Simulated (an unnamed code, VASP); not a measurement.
# Cross-check of TaMo27 (S11(332) boundary in bcc Mo with Ta (substitutional)) between VASP and the unnamed code, part 2 of 3

One calculation is typed for both programs; each brings its own data sets. How far apart do they land? Of the first pair: The structure shown is the start of the unnamed-code relaxation below; VASP solves that cell, so the two are compared at the walk's first step.

VASP 6.6.1 and the unnamed code.

So far: Set-up; the unnamed code: relaxation, PBE.

## 3. VASP: single point, PBE, start cell, pair 1

Level of this step: PBE; plane waves and PAW (Mo_sv, Ta_pv) (VASP).

The same cell, functional, mesh and smearing now go to VASP, with its own data sets.

Lines of VASP's logs that name or quote its potential files are left out.

The input, INCAR:

```
SYSTEM = TaMo27
PREC = Accurate
ENCUT = 400
EDIFF = 1E-06
NELM = 120
ISMEAR = -1
SIGMA = 0.1
LREAL = .FALSE.
ALGO = Normal
GGA = PE
NBANDS = 228
LASPH = .TRUE.
LORBIT = 11
LWAVE = .FALSE.
LCHARG = .FALSE.
ISIF = 2
GGA_COMPAT = .FALSE.
KPAR = 4
```

The input, POSCAR:

```
TaMo27
1.0
    4.4505300808      0.0000000000      0.0000000000
    0.0000000000      5.2187091076      0.0000000000
    0.0000000000      0.0000000000     29.7863943232
Mo Ta
27 1
Direct
    0.0000000000      0.2727272148      0.1678618750
    0.5000000000      0.0000000000      0.1903870250
    0.0000000000      0.7272727645      0.2129121414
    0.5000000000      0.4545455497      0.2354372914
    0.0000000000      0.1818181432      0.2579624414
    0.5000000000      0.9090909078      0.2804875578
    0.0000000000      0.6363636929      0.3030127078
    0.5000000000      0.3636362865      0.3255378578
    0.0000000000      0.0909090716      0.3480629742
    0.5000000000      0.8181818362      0.3705881242
    0.0000000000      0.5454546213      0.3931132742
    0.5000000000      0.2727272148      0.4156383907
    0.0000000000      0.5454546213      0.4832138071
    0.5000000000      0.8181818362      0.5057389571
    0.0000000000      0.0909090716      0.5282640735
    0.5000000000      0.3636362865      0.5507892235
    0.0000000000      0.6363636929      0.5733143735
    0.5000000000      0.9090909078      0.5958394899
    0.0000000000      0.1818181432      0.6183646399
    0.5000000000      0.4545455497      0.6408897899
    0.0000000000      0.7272727645      0.6634149063
    0.5000000000      0.0000000000      0.6859400563
    0.0000000000      0.2727272148      0.7084652063
    0.5000000000      0.5454546213      0.7309903228
    0.0000000000      0.8181818362      0.7535154728
    0.5000000000      0.0909090716      0.7760406227
    0.0000000000      0.3636362865      0.7985657392
    0.0000000000      0.0000000000      0.4381635407
```

The input, KPOINTS:

```
Automatic mesh
0
Gamma
5 5 1
0 0 0
```

Potentials, in the order of the species: Mo_sv and Ta_pv (PBE family, release 64).

Run with:

```sh
mpirun -np 4 vasp_std
```

Numbers of over 12 decimals in the logs are rounded to 6 here.

The log of the run:

```text
[banner, memory and clock lines left out]
running    4 mpi-ranks, on    1 nodes
 distrk:  each k-point on    1 cores,    4 groups
 distr:  one band on    1 cores,    1 groups

 POSCAR found type information on POSCAR MoTa
 POSCAR found :  2 types and      28 ions
|                                                                             |
|               ----> ADVICE to this user running VASP <----                  |
|                                                                             |
|     You have a (more or less) 'large supercell' and for larger cells it     |
|     might be more efficient to use real-space projection operators.         |
|     Therefore, try LREAL= Auto in the INCAR file.                           |
|     Mind: For very accurate calculation, you might also keep the            |
|     reciprocal projection scheme (i.e. LREAL=.FALSE.).                      |
|                                                                             |

 LDA part: xc-table for (Slater+PW92), standard interpolation
 POSCAR, INCAR and KPOINTS ok, starting setup
 FFT: planning ... GRIDC
 FFT: planning ... GRID_SOFT
 FFT: planning ... GRID
 WAVECAR not read
 entering main loop
       N       E                     dE             d eps       ncg     rms          rms(c)
DAV:   1     0.437997104796E+04    0.43800E+04   -0.22239E+05  4920   0.140E+03
DAV:   2    -0.101559292003E+03   -0.44815E+04   -0.43605E+04  4460   0.492E+02
DAV:   3    -0.308694100811E+03   -0.20713E+03   -0.19912E+03  5704   0.892E+01
DAV:   4    -0.317525389754E+03   -0.88313E+01   -0.85522E+01  5344   0.138E+01
DAV:   5    -0.317953260533E+03   -0.42787E+00   -0.41947E+00  5656   0.239E+00    0.703E+01
DAV:   6    -0.494271704494E+03   -0.17632E+03   -0.92637E+02  6180   0.672E+01    0.868E+01
DAV:   7    -0.379956617231E+03    0.11432E+03   -0.25038E+03  6028   0.523E+01    0.636E+01
DAV:   8    -0.414275286027E+03   -0.34319E+02   -0.11969E+03  6008   0.465E+01    0.747E+01
DAV:   9    -0.360037388500E+03    0.54238E+02   -0.15720E+03  6332   0.431E+01    0.566E+01
DAV:  10    -0.299366742862E+03    0.60671E+02   -0.55958E+02  6040   0.356E+01    0.261E+01
DAV:  11    -0.298738960969E+03    0.62778E+00   -0.15546E+02  5648   0.213E+01    0.230E+01
DAV:  12    -0.296714316933E+03    0.20246E+01   -0.33743E+01  5616   0.121E+01    0.208E+01
DAV:  13    -0.296146041682E+03    0.56828E+00   -0.49500E+00  5344   0.532E+00    0.192E+01
DAV:  14    -0.296031042096E+03    0.11500E+00   -0.43581E-01  5544   0.148E+00    0.183E+01
[...]
DAV:  31    -0.294816055180E+03   -0.14270E-03   -0.70560E-05  5176   0.241E-02    0.320E-02
DAV:  32    -0.294816106524E+03   -0.51344E-04   -0.21724E-05  4432   0.138E-02    0.201E-02
DAV:  33    -0.294816174933E+03   -0.68409E-04   -0.13164E-05  4232   0.103E-02    0.130E-02
DAV:  34    -0.294816222808E+03   -0.47875E-04   -0.90625E-06  3664   0.744E-03    0.597E-03
DAV:  35    -0.294816236402E+03   -0.13594E-04   -0.25003E-06  3136   0.396E-03    0.428E-03
DAV:  36    -0.294816241908E+03   -0.55062E-05   -0.80177E-07  2888   0.215E-03    0.254E-03
DAV:  37    -0.294816244794E+03   -0.28862E-05   -0.54831E-07  2896   0.156E-03    0.228E-03
DAV:  38    -0.294816245326E+03   -0.53195E-06   -0.15572E-07  2624   0.917E-04
   1 F= -.29481625E+03 E0= -.29442027E+03  d E =-.791950E+00
```

OUTCAR, selected parts (step 3):

```text
ion  position               nearest neighbor table
   1  0.000  0.273  0.168-   2 2.73   2 2.73   3 2.73   5 2.73   3 3.15   4 3.15   4 3.15
   2  0.500  0.000  0.190-   6 2.73   3 2.73   3 2.73   1 2.73   1 2.73   4 2.73   4 3.15   5 3.15
                             5 3.15
   3  0.000  0.727  0.213-   2 2.73   2 2.73   4 2.73   4 2.73   5 2.73   1 2.73   7 2.73   1 3.15
                             6 3.15   6 3.15   5 3.15
   4  0.500  0.455  0.235-   6 2.73   3 2.73   3 2.73   2 2.73   5 2.73   5 2.73   8 2.73   2 3.15
                             7 3.15   7 3.15   1 3.15   1 3.15   6 3.15
   5  0.000  0.182  0.258-   9 2.73   6 2.73   6 2.73   3 2.73   7 2.73   1 2.73   4 2.73   4 2.73
                             7 3.15   2 3.15   2 3.15   8 3.15   8 3.15   3 3.15
   6  0.500  0.909  0.280-   2 2.73   4 2.73   5 2.73   5 2.73   7 2.73   7 2.73   8 2.73  10 2.73
                             3 3.15   3 3.15   9 3.15   9 3.15   4 3.15   8 3.15
   7  0.000  0.636  0.303-   9 2.73   6 2.73   6 2.73   5 2.73  11 2.73   3 2.73   8 2.73   8 2.73
                             5 3.15   4 3.15   4 3.15  10 3.15  10 3.15   9 3.15
   8  0.500  0.364  0.326-  12 2.73   9 2.73   9 2.73   6 2.73  10 2.73   7 2.73   7 2.73   4 2.73
                            10 3.15   5 3.15   5 3.15  11 3.15  11 3.15   6 3.15
   9  0.000  0.091  0.348-   5 2.73   7 2.73   8 2.73   8 2.73  10 2.73  10 2.73  28 2.73  11 2.73
                            11 3.15  12 3.15  12 3.15   6 3.15   6 3.15   7 3.15
  10  0.500  0.818  0.371-  12 2.73  11 2.73  11 2.73   9 2.73   9 2.73   8 2.73   6 2.73   8 3.15
                             7 3.15   7 3.15  28 3.15  28 3.15  12 3.15
  11  0.000  0.545  0.393-  13 2.68  28 2.73  10 2.73  10 2.73  12 2.73  12 2.73   7 2.73   9 2.73
                             9 3.15  28 3.15   8 3.15   8 3.15
  12  0.500  0.273  0.416-   8 2.73  10 2.73  28 2.73  28 2.73  11 2.73  11 2.73   9 3.15   9 3.15
                            10 3.15  13 3.32  13 3.32
  13  0.000  0.545  0.483-  11 2.68  28 2.73  14 2.73  14 2.73  15 2.73  17 2.73  15 3.15  28 3.15
                            16 3.15  16 3.15  12 3.32  12 3.32
  14  0.500  0.818  0.506-  18 2.73  15 2.73  15 2.73  13 2.73  13 2.73  16 2.73  16 3.15  17 3.15
                            17 3.15  28 3.15  28 3.15
  15  0.000  0.091  0.528-  28 2.73  14 2.73  14 2.73  16 2.73  16 2.73  17 2.73  13 2.73  19 2.73
                            13 3.15  18 3.15  18 3.15  17 3.15
  16  0.500  0.364  0.551-  18 2.73  15 2.73  15 2.73  14 2.73  17 2.73  17 2.73  20 2.73  14 3.15
                            19 3.15  19 3.15  18 3.15  13 3.15  13 3.15
  17  0.000  0.636  0.573-  21 2.73  18 2.73  18 2.73  15 2.73  19 2.73  13 2.73  16 2.73  16 2.73
                            19 3.15  20 3.15  20 3.15  14 3.15  14 3.15  15 3.15
  18  0.500  0.909  0.596-  14 2.73  16 2.73  17 2.73  17 2.73  20 2.73  19 2.73  19 2.73  22 2.73
                            21 3.15  21 3.15  15 3.15  15 3.15  16 3.15  20 3.15
  19  0.000  0.182  0.618-  21 2.73  18 2.73  18 2.73  17 2.73  23 2.73  15 2.73  20 2.73  20 2.73
                            17 3.15  22 3.15  22 3.15  16 3.15  16 3.15  21 3.15
  20  0.500  0.455  0.641-  24 2.73  21 2.73  21 2.73  18 2.73  22 2.73  19 2.73  19 2.73  16 2.73
                            22 3.15  17 3.15  17 3.15  23 3.15  23 3.15  18 3.15
  21  0.000  0.727  0.663-  17 2.73  19 2.73  20 2.73  20 2.73  22 2.73  22 2.73  25 2.73  23 2.73
                            23 3.15  18 3.15  18 3.15  24 3.15  24 3.15  19 3.15
  22  0.500  0.000  0.686-  24 2.73  23 2.73  23 2.73  21 2.73  21 2.73  20 2.73  26 2.73  18 2.73
                            20 3.15  19 3.15  19 3.15  25 3.15  25 3.15  24 3.15
  23  0.000  0.273  0.708-  27 2.73  25 2.73  22 2.73  22 2.73  24 2.73  24 2.73  19 2.73  21 2.73
                            21 3.15  26 3.15  26 3.15  25 3.15  20 3.15  20 3.15
  24  0.500  0.545  0.731-  20 2.73  22 2.73  25 2.73  25 2.73  23 2.73  23 2.73  26 2.73  26 3.15
                            21 3.15  21 3.15  22 3.15  27 3.15  27 3.15
  25  0.000  0.818  0.754-  23 2.73  24 2.73  24 2.73  26 2.73  26 2.73  27 2.73  21 2.73  27 3.15
                            22 3.15  22 3.15  23 3.15
  26  0.500  0.091  0.776-  27 2.73  27 2.73  25 2.73  25 2.73  22 2.73  24 2.73  24 3.15  23 3.15
                            23 3.15
  27  0.000  0.364  0.799-  23 2.73  26 2.73  26 2.73  25 2.73  25 3.15  24 3.15  24 3.15
  28  0.000  0.000  0.438-  15 2.73  13 2.73  11 2.73  12 2.73  12 2.73   9 2.73  14 3.15  14 3.15
                            10 3.15  10 3.15  13 3.15  11 3.15

  LATTYP: Found a simple orthorhombic cell.
 ALAT       =     4.4505300808
 B/A-ratio  =     1.1726039399
 C/A-ratio  =     6.6927745195

 Subroutine GETGRP returns: Found  2 space group operations
 (whereof  2 operations were pure point group operations)

The static configuration has the point symmetry C_1h.

 Found      9 irreducible k-points:

   k-points           NKPTS =      9   k-points in BZ     NKDIM =      9   number of bands    NBANDS=    228

   dimension x,y,z NGX =    30 NGY =   36 NGZ =  196
   dimension x,y,z NGXF=    60 NGYF=   72 NGZF=  392

   ENCUT  =  400.0 eV  29.40 Ry    5.42 a.u.   7.26  8.51 48.57*2*pi/ulx,y,z

   NELECT =     389.0000    total number of electrons

 k-points in reciprocal lattice and weights: Automatic mesh
   0.00000000  0.00000000  0.00000000       0.040
   0.20000000  0.00000000  0.00000000       0.080
   0.40000000  0.00000000  0.00000000       0.080
   0.00000000  0.20000000  0.00000000       0.080
   0.20000000  0.20000000  0.00000000       0.160
   0.40000000  0.20000000  0.00000000       0.160
   0.00000000  0.40000000  0.00000000       0.080
   0.20000000  0.40000000  0.00000000       0.160
   0.40000000  0.40000000  0.00000000       0.160

 average (electrostatic) potential at core
       1 -75.2045       2 -75.2317       3 -75.2556       4 -75.3453       5 -75.4424
       6 -75.3570       7 -75.3095       8 -75.2775       9 -75.2111      10 -75.1709
      11 -75.0359      12 -75.0509      13 -74.9181      14 -75.1734      15 -75.1065
      16 -75.2350      17 -75.3083      18 -75.3034      19 -75.3210      20 -75.2893
      21 -75.3451      22 -75.4221      23 -75.4284      24 -75.3723      25 -75.2792
      26 -75.2249      27 -75.2104      28 -35.9347

 E-fermi :   6.4402

 k-point     1 :       0.0000    0.0000    0.0000
  band No.  band energies     occupation
    ...
    192       5.9931      1.97737
    193       6.1847      1.85578
    194       6.1882      1.85100
    195       6.3180      1.54476
    196       6.5070      0.67756
    197       6.5606      0.46138
    198       6.5781      0.40205
    199       6.7687      0.07217
    200       6.7937      0.05663
    201       7.0245      0.00578
    ...

 k-point     2 :       0.2000    0.0000    0.0000
  band No.  band energies     occupation
    ...
    194       6.1340      1.91053
    195       6.2066      1.82361
    196       6.3650      1.35913
    197       6.4783      0.81152
    198       6.5110      0.65998
    199       6.5848      0.38124
    200       6.6696      0.18315
    201       6.7113      0.12458
    202       6.7301      0.10434
    203       6.9373      0.01377
    ...

 k-point     3 :       0.4000    0.0000    0.0000
  band No.  band energies     occupation
    ...
    193       6.2943      1.62269
    194       6.2999      1.60505
    195       6.4049      1.17462
    196       6.4825      0.79138
    197       6.5176      0.63083
    198       6.6033      0.32718
    199       6.6835      0.16134
    200       6.7366      0.09809
    201       6.7823      0.06326
    202       6.7877      0.06003
    ...

  Total      -14.8854723    -16.5759875    -14.6786547      0.0000000     -0.7340598      0.0000000
  in kB      -34.4731076    -38.3881539    -33.9941409      0.0000000     -1.7000014      0.0000000
  external PRESSURE =     -35.6184675 kB  Pullay stress =       0.0000000 kB

  energy-cutoff  :      400.00
  volume of cell :      691.82
      direct lattice vectors                 reciprocal lattice vectors
     4.450530081  0.000000000  0.000000000     0.224692336  0.000000000  0.000000000
     0.000000000  5.218709108  0.000000000     0.000000000  0.191618268  0.000000000
     0.000000000  0.000000000 29.786394323     0.000000000  0.000000000  0.033572375

 POSITION                                       TOTAL-FORCE (eV/Angst)
 -----------------------------------------------------------------------------------
      0.00000      1.42328      5.00000         0.000000     -0.501271      1.893773
      2.22527      0.00000      5.67094         0.000000      0.818720      0.508272
      0.00000      3.79542      6.34188         0.000000     -0.357104     -0.157193
      2.22527      2.37214      7.01283         0.000000     -0.055123     -1.127375
      0.00000      0.94886      7.68377         0.000000     -0.011474     -0.807842
      2.22527      4.74428      8.35471         0.000000      0.151281     -0.525424
      0.00000      3.32100      9.02566         0.000000     -0.113909     -0.249248
      2.22527      1.89771      9.69660         0.000000     -0.056818      0.137846
      0.00000      0.47443     10.36754         0.000000      0.010178     -0.070356
      2.22527      4.26985     11.03848         0.000000      0.350604      0.562324
      0.00000      2.84657     11.70943         0.000000     -0.587145     -0.287481
      2.22527      1.42328     12.38037         0.000000      0.637886      1.008177
      0.00000      2.84657     14.39320         0.000000     -0.706277      0.367886
      2.22527      4.26985     15.06414         0.000000     -0.132290     -0.862648
      0.00000      0.47443     15.73508         0.000000      0.555365      0.118409
      2.22527      1.89771     16.40603         0.000000     -0.020591     -0.633976
      0.00000      3.32100     17.07697         0.000000     -0.137389     -0.261018
      2.22527      4.74428     17.74791         0.000000     -0.073421     -0.293294
      0.00000      0.94886     18.41885         0.000000     -0.013155     -0.245091
      2.22527      2.37214     19.08980         0.000000     -0.055287      0.019768
      0.00000      3.79542     19.76074         0.000000     -0.063354      0.246265
      2.22527      0.00000     20.43168         0.000000      0.205849      0.486892
      0.00000      1.42328     21.10262         0.000000      0.051078      0.992148
      2.22527      2.84657     21.77357         0.000000     -0.028129      1.252907
      0.00000      4.26985     22.44451         0.000000     -0.429218      0.202104
      2.22527      0.47443     23.11545         0.000000      0.819261     -0.573542
      0.00000      1.89771     23.78639         0.000000     -0.508179     -1.907403
      0.00000      0.00000     13.05131         0.000000      0.249912      0.205120
 -----------------------------------------------------------------------------------
    total drift:                                0.000000     -0.000396     -0.000675

  FREE ENERGIE OF THE ION-ELECTRON SYSTEM (eV)
  ---------------------------------------------------
  free  energy   TOTEN  =      -294.8162453259 eV

  energy  without entropy=     -294.0242948359  energy(sigma->0) =     -294.42027008

 total charge
# of ion       s       p       d       tot
------------------------------------------
    1        2.343   6.047   3.930  12.319
    2        2.373   6.121   3.896  12.391
    3        2.384   6.161   3.895  12.440
    4        2.369   6.179   3.885  12.433
    5        2.379   6.202   3.902  12.483
    6        2.380   6.207   3.914  12.502
    7        2.382   6.205   3.921  12.507
    8        2.379   6.206   3.923  12.509
    9        2.381   6.199   3.948  12.527
   10        2.371   6.185   3.900  12.455
   11        2.400   6.189   3.957  12.546
   12        2.357   6.142   3.920  12.420
   13        2.369   6.151   3.921  12.441
   14        2.363   6.155   3.866  12.384
   15        2.393   6.184   3.951  12.528
   16        2.368   6.183   3.893  12.443
   17        2.383   6.200   3.916  12.499
   18        2.380   6.204   3.925  12.510
   19        2.382   6.205   3.920  12.507
   20        2.380   6.212   3.920  12.511
   21        2.382   6.208   3.918  12.508
   22        2.382   6.205   3.910  12.497
   23        2.379   6.203   3.905  12.487
   24        2.370   6.179   3.881  12.430
   25        2.385   6.161   3.893  12.439
   26        2.372   6.122   3.898  12.392
   27        2.342   6.047   3.929  12.318
   28        0.394   6.175   2.354   8.923
--------------------------------------------------
tot         64.525 172.836 107.992 345.353

[... 3 further parts left out ...]
```

## 4. Comparison

Known differences besides the potentials themselves: the data sets hold 391 valence electrons in the unnamed code (on its PAW soft_1 files) and 389 in VASP; the cutoff is 420 eV in the unnamed code and 400 eV in VASP. Total energies have different zeros and are not compared.

Forces on 8 of the 28 atoms, those with the largest forces and the largest differences (eV/Å; atoms numbered as in POSCAR):

| atom | unnamed code x, y, z | VASP x, y, z |
| --- | --- | --- |
| Mo1 | 0.000, -0.506, 1.917 | 0.000, -0.501, 1.894 |
| Mo2 | 0.000, 0.823, 0.532 | 0.000, 0.819, 0.508 |
| Mo4 | 0.000, -0.055, -1.113 | 0.000, -0.055, -1.127 |
| Mo12 | 0.000, 0.637, 0.988 | 0.000, 0.638, 1.008 |
| Mo23 | 0.000, 0.050, 0.985 | 0.000, 0.051, 0.992 |
| Mo24 | 0.000, -0.028, 1.239 | 0.000, -0.028, 1.253 |
| Mo26 | 0.000, 0.824, -0.597 | 0.000, 0.819, -0.574 |
| Mo27 | 0.000, -0.513, -1.931 | 0.000, -0.508, -1.907 |

The forces differ by 7.5 meV/Å r.m.s., which is 1.5 % of the r.m.s. force of 0.488 eV/Å (both taken over all components).

## 5. The unnamed code: relaxation, PBE

This run makes the geometry at which the two programs are then compared.

The structure compared here is the end of the unnamed-code relaxation.

This is the run of step 2 again, met here at its other cell.

[end of part 2 of 3]

[Lines on the potential files, build, host, timing and source positions are cut from VASP's logs without a mark.]

[Logs are printed without paths, hosts, clocks, repeated set-up lines and the standing remarks that a program may print on its own settings, such as how far it seeks lower states.]

[Hosts, paths, dates, database ids (printed as entryN), source tags and the programs' standing remarks are cut or masked in the printed files.]

[VASP runs that did not converge can be left out without a line of their own.]
